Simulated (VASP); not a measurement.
These are modified Becke-Johnson potential (mBJ) with spin-orbit coupling, VASP's PBE PAW potentials (set 64) (plane waves; VASP) values and carry that method's errors.

A VASP calculation is set up with these files.

**POSCAR**
```
Ga4Sb4
1
    6.2091607853     0.0000000000     0.0000000000
    0.0000000000     6.2091607853     0.0000000000
    0.0000000000     0.0000000000     6.2091607853
Ga Sb
4 4
Direct
  1.0000000000   0.0000000000   1.0000000000
  0.5000000000   0.5000000000   0.0000000000
  0.5000000000   0.0000000000   0.5000000000
  0.0000000000   0.5000000000   0.5000000000
  0.2500000000   0.2500000000   0.2500000000
  0.7500000000   0.7500000000   0.2500000000
  0.7500000000   0.2500000000   0.7500000000
  0.2500000000   0.7500000000   0.7500000000
```

### INCAR
```
# general
SYSTEM    =Ga4Sb4
PREC      =Accurate
ENCUT     =400
LREAL     =.False.
LASPH     =.True.

# electronic loop
EDIFF     =1E-6
NELM      =200
ALGO      =Normal
LMAXMIX   =4
LMIXTAU   =.True.

# smearing
ISMEAR    =0
SIGMA     =0.05

# functional
METAGGA   =MBJ
GGA_COMPAT=.False.

# spin
MAGMOM    =0 0 0 0 0 0 0 0 0 0 0 0 0 0 0 0 0 0 0 0 0 0 0 0
LSORBIT   =.True.

# ions
ISIF      =0

# output
LWAVE     =.False.
LCHARG    =.False.
```

KPOINTS:
```
Automatic mesh
0
Gamma
4 4 4
0 0 0
```

POTCAR, in this order: Ga_d Sb (PBE.64 set). Program: vasp_ncl. Read from the step before: WAVECAR.

Output of the run:

### OUTCAR
```
 ion  position               nearest neighbor table
   1  0.000  0.000  0.000-   5 2.69   6 2.69   7 2.69   8 2.69
   2  0.500  0.500  0.000-   5 2.69   6 2.69   7 2.69   8 2.69
   3  0.500  0.000  0.500-   5 2.69   6 2.69   7 2.69   8 2.69
   4  0.000  0.500  0.500-   5 2.69   6 2.69   7 2.69   8 2.69
   5  0.250  0.250  0.250-   1 2.69   2 2.69   3 2.69   4 2.69
   6  0.750  0.750  0.250-   1 2.69   2 2.69   3 2.69   4 2.69
   7  0.750  0.250  0.750-   1 2.69   2 2.69   3 2.69   4 2.69
   8  0.250  0.750  0.750-   1 2.69   2 2.69   3 2.69   4 2.69
  LATTYP: Found a simple cubic cell.
 ALAT       =     6.2091607853
 Subroutine PRICEL returns following result:
  LATTYP: Found a face centered cubic cell.
 ALAT       =     6.2091607853
 Subroutine GETGRP returns: Found 24 space group operations
The static configuration has the point symmetry T_d .
The dynamic configuration has the point symmetry T_d .
The overall configuration has the point symmetry T_d .
 Subroutine INISYM returns: Found 24 space group operations
 Subroutine IBZKPT returns following result:
 Found     11 irreducible k-points:

 Following reciprocal coordinates:
            Coordinates               Weight
  0.000000  0.000000  0.000000      1.000000
...
```

**OSZICAR**
```
       N       E                     dE             d eps       ncg     rms          rms(c)
DAV:   1     0.164796721798E+04    0.16480E+04   -0.76340E+00  2450   0.251E+01    0.282E+00
DAV:   2     0.164818797968E+04    0.22076E+00   -0.35905E+00  1956   0.107E+01    0.184E+00
DAV:   3     0.164898817242E+04    0.80019E+00   -0.21641E-01  2050   0.303E+00    0.120E+00
DAV:   4     0.164985512066E+04    0.86695E+00   -0.19092E-01  1946   0.175E+00    0.887E-01
DAV:   5     0.165046610857E+04    0.61099E+00   -0.60230E-02  2100   0.104E+00    0.262E-01
DAV:   6     0.165068350705E+04    0.21740E+00   -0.20302E-02  2138   0.561E-01    0.686E-02
DAV:   7     0.165067675600E+04   -0.67511E-02   -0.13085E-02  2012   0.408E-01    0.733E-02
DAV:   8     0.165069264205E+04    0.15886E-01   -0.30553E-03  1972   0.222E-01    0.191E-02
DAV:   9     0.165068819444E+04   -0.44476E-02   -0.13421E-03  2088   0.212E-01    0.126E-02
DAV:  10     0.165070090772E+04    0.12713E-01   -0.74074E-05  2790   0.482E-02    0.507E-03
DAV:  11     0.165071419411E+04    0.13286E-01   -0.31447E-05  1606   0.272E-02    0.194E-03
DAV:  12     0.165071446430E+04    0.27019E-03   -0.22978E-05  1548   0.235E-02    0.433E-03
DAV:  13     0.165071527127E+04    0.80697E-03   -0.21794E-06  1606   0.796E-03    0.318E-03
DAV:  14     0.165071689080E+04    0.16195E-02   -0.67836E-07  1298   0.427E-03    0.601E-04
DAV:  15     0.165071705057E+04    0.15977E-03   -0.18312E-07  1126   0.285E-03    0.314E-04
DAV:  16     0.165071706905E+04    0.18484E-04   -0.37733E-08  1108   0.164E-03    0.219E-04
DAV:  17     0.165071690588E+04   -0.16317E-03   -0.85461E-08  1120   0.203E-03    0.135E-04
DAV:  18     0.165071696572E+04    0.59835E-04   -0.15449E-08  1096   0.102E-03    0.565E-05
DAV:  19     0.165071695781E+04   -0.79072E-05   -0.43295E-09  1114   0.485E-04    0.263E-05
DAV:  20     0.165071698686E+04    0.29044E-04   -0.27351E-09  1108   0.426E-04    0.476E-05
DAV:  21     0.165071698630E+04   -0.55947E-06   -0.16268E-09  1108   0.309E-04
   1 F= 0.16507170E+04 E0= 0.16507170E+04  d E =-.249212E-07  mag=    -0.0000     0.0000     0.0000
```

File OUTCAR:
```
------------------------ aborting loop because EDIFF is reached ----------------------------------------
  volume of cell :      239.39
      direct lattice vectors                 reciprocal lattice vectors
     6.209160785  0.000000000  0.000000000     0.161052360  0.000000000  0.000000000
     0.000000000  6.209160785  0.000000000     0.000000000  0.161052360  0.000000000
     0.000000000  0.000000000  6.209160785     0.000000000  0.000000000  0.161052360
  FREE ENERGIE OF THE ION-ELECTRON SYSTEM (eV)
  ---------------------------------------------------
  free  energy   TOTEN  =      1650.7169862972 eV

  energy  without entropy=     1650.7169863221  energy(sigma->0) =     1650.71698631

     CMBJ =    1.0000

     CMBJA=   -0.0120

     CMBJB=    1.0230

     CMBJE=    0.5000

    CMBJ =    1.2060

 Ion:    1  E_soc:     -0.0115278

 Ion:    2  E_soc:     -0.0115278

 Ion:    3  E_soc:     -0.0115278

 Ion:    4  E_soc:     -0.0115278

 Ion:    5  E_soc:     -0.1197270

 Ion:    6  E_soc:     -0.1197270

 Ion:    7  E_soc:     -0.1197270

 Ion:    8  E_soc:     -0.1197270
```
(Selected blocks of OUTCAR.)

OUTCAR:
```
 val. band max:        4.5645502856   @ k =   0.0000   0.0000   0.0000

 cond. band min:       4.8934508298   @ k =   0.0000   0.0000   0.0000


 Fermi energy:         4.7315270783

 k-point     1 :       0.0000    0.0000    0.0000
  band No.  band energies     occupation
      1     -11.1828      1.00000
      2     -11.1828      1.00000
      3     -11.1828      1.00000
      4     -11.1828      1.00000
      5     -11.1828      1.00000
      6     -11.1828      1.00000
      7     -11.1728      1.00000
      8     -11.1728      1.00000
      9     -11.1728      1.00000
     10     -11.1728      1.00000
     11     -11.1641      1.00000
     12     -11.1641      1.00000
     13     -11.1641      1.00000
     14     -11.1641      1.00000
     15     -11.1641      1.00000
     16     -11.1641      1.00000
     17     -10.7390      1.00000
     18     -10.7390      1.00000
     19     -10.7390      1.00000
     20     -10.7390      1.00000
     21     -10.7390      1.00000
     22     -10.7390      1.00000
     23     -10.7375      1.00000
     24     -10.7375      1.00000
     25     -10.6927      1.00000
     26     -10.6927      1.00000
     27     -10.6927      1.00000
     28     -10.6927      1.00000
     29     -10.6920      1.00000
     30     -10.6920      1.00000
     31     -10.6920      1.00000
     32     -10.6920      1.00000
     33     -10.6920      1.00000
     34     -10.6920      1.00000
     35     -10.6909      1.00000
     36     -10.6909      1.00000
     37     -10.6909      1.00000
     38     -10.6909      1.00000
     39     -10.6909      1.00000
     40     -10.6909      1.00000
     41      -6.5925      1.00000
     42      -6.5925      1.00000
     43      -4.3726      1.00000
     44      -4.3726      1.00000
     45      -4.3726      1.00000
     46      -4.3726      1.00000
     47      -4.3726      1.00000
     48      -4.3726      1.00000
     49      -1.9300      1.00000
     50      -1.9300      1.00000
     51      -1.9300      1.00000
...
```

mBJ is a potential without an energy functional, so only the levels count.

The cell is a supercell. The cell's shape comes from a PBE relaxation.
